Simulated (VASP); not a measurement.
Input:

```
Ru
1.0
    1.33826    -2.31793     0.00000
    1.33826     2.31793     0.00000
    0.00000     0.00000     4.22084
Ru
2
Direct
  0.33333   0.66667   0.25000
  0.66667   0.33333   0.75000
```

Level of theory: LDA (Ceperley-Alder, Perdew-Zunger), VASP's LDA PAW potentials (set 64) (plane waves; VASP). Run with 480 eV cut-off, 18×18×10 Γ-centred mesh, first-order Methfessel-Paxton smearing of 0.10 eV, potentials Ru_pv.

Each row applies one change to this cell, which was relaxed at other settings and keeps the small stress of the first row; at a fixed cut-off the stress holds a Pulay part, so it need not integrate to ΔE exactly. Stress is in GPa, positive when the cell is compressed.

```tsv
change	ΔE (meV/atom)	σxx	σyy	σzz	largest shear component, with its sign (GPa)	largest force (eV/Å)
none	0.0	0.35	0.35	1.61	0.00	0.000
uniaxial strain of +0.5 % along z	0.0	-0.74	-0.74	-1.91	0.00	0.000
uniaxial strain of -0.5 % along z	1.4	1.50	1.50	5.26	0.00	0.000
uniaxial strain of +1.0 % along z	1.4	-1.76	-1.76	-5.34	0.00	0.000
uniaxial strain of -1.0 % along z	4.4	2.67	2.67	9.08	0.00	0.000
uniaxial strain of +1.5 % along z	[?]	[?]	[?]	[?]	[?]	[?]
uniaxial strain of -1.5 % along z	8.9	3.89	3.89	13.12	0.00	0.000
uniaxial strain of +2.0 % along z	8.4	-3.59	-3.59	-11.98	0.00	0.000
uniaxial strain of -2.0 % along z	15.1	5.12	5.12	17.35	0.00	0.000
uniaxial strain of +2.5 % along z	[?]	[?]	[?]	[?]	[?]	[?]
uniaxial strain of -2.5 % along z	23.1	6.38	6.38	21.79	0.00	0.000
uniaxial strain of +3.0 % along z	20.6	-5.29	-5.29	-18.06	0.00	0.000
uniaxial strain of -3.0 % along z	33.0	7.68	7.68	26.44	0.00	0.000
```

Task: Complete the blanks.

Result: 
- uniaxial strain of +2.5 % along z, ΔE (meV/atom): 13.9
- uniaxial strain of +2.5 % along z, σxx: -4.45
- uniaxial strain of +2.5 % along z, σyy: -4.45
- uniaxial strain of +2.5 % along z, σzz: -15.10
- uniaxial strain of +2.5 % along z, largest shear component, with its sign (GPa): 0.00
- uniaxial strain of +2.5 % along z, largest force (eV/Å): 0.000
- uniaxial strain of +1.5 % along z, ΔE (meV/atom): 4.2
- uniaxial strain of +1.5 % along z, σxx: -2.71
- uniaxial strain of +1.5 % along z, σyy: -2.71
- uniaxial strain of +1.5 % along z, σzz: -8.71
- uniaxial strain of +1.5 % along z, largest shear component, with its sign (GPa): 0.00
- uniaxial strain of +1.5 % along z, largest force (eV/Å): 0.000

Failed runs are left out, and for metals the shear rows, which the mesh's noise covers.

The compound is Ru in the hcp structure.
